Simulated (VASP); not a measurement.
Method: PBE GGA, VASP's PBE PAW potentials (set 64) (plane waves; VASP).

VASP ran on this input.

File POSCAR:
```
SrF2
1
    0.0000000000     2.9320470000     2.9320470000
    2.9320470000     0.0000000000     2.9320470000
    2.9320470000     2.9320470000     0.0000000000
Sr F
1 2
Direct
  0.0000000000   0.0000000000   0.0000000000
  0.7500000000   0.7500000000   0.7500000000
  0.2500000000   0.2500000000   0.2500000000
```

**INCAR**
```
SYSTEM=SrF2
PREC=Accurate; ENCUT=360; LREAL=.False.
LASPH=.True.
EDIFF=1E-6; NELM=100; ALGO=Normal
LMAXMIX=4
ISMEAR=0; SIGMA=0.05
GGA=PE
ISIF=2
LWAVE=.False.; LCHARG=.False.
```

File KPOINTS:
```
Automatic mesh
0
Gamma
8 8 8
0.5 0.5 0.5
```

POTCAR, in this order: Sr_sv F (PBE.64 set). Program: vasp_std.

At this cut-off most of the pressure is Pulay error from the small basis, not a real strain of the cell, and it pulls relaxed volumes low.

Question: Estimate the energy per atom (σ→0), pressure.

Answer: 
```yaml
energy per atom (σ→0): -5.717 eV/atom
pressure: -167.9 kbar
```

**OSZICAR**
```
...
DAV:   7    -0.171314004547E+02    0.17744E-01   -0.18543E-01  2912   0.355E+00    0.626E+00
DAV:   8    -0.171429929799E+02   -0.11593E-01   -0.39632E-02  2456   0.234E+00    0.474E-01
DAV:   9    -0.171504648429E+02   -0.74719E-02   -0.98900E-03  2416   0.672E-01    0.341E-01
DAV:  10    -0.171517714413E+02   -0.13066E-02   -0.12602E-03  2272   0.256E-01    0.831E-02
DAV:  11    -0.171519316466E+02   -0.16021E-03   -0.14446E-04  2184   0.827E-02    0.221E-02
DAV:  12    -0.171519426074E+02   -0.10961E-04   -0.21371E-05  2792   0.305E-02    0.193E-02
DAV:  13    -0.171519418648E+02    0.74264E-06   -0.21044E-06  2088   0.111E-02
   1 F= -.17151942E+02 E0= -.17151942E+02  d E =-.967486E-14
```

The structure comes from a computed database's SrF2 entry; how it stands against other phases isn't given here. The cell was not relaxed at this level. The run is one of a series of settings (ENCUT = 360 against the base run), some of them coarse on purpose.
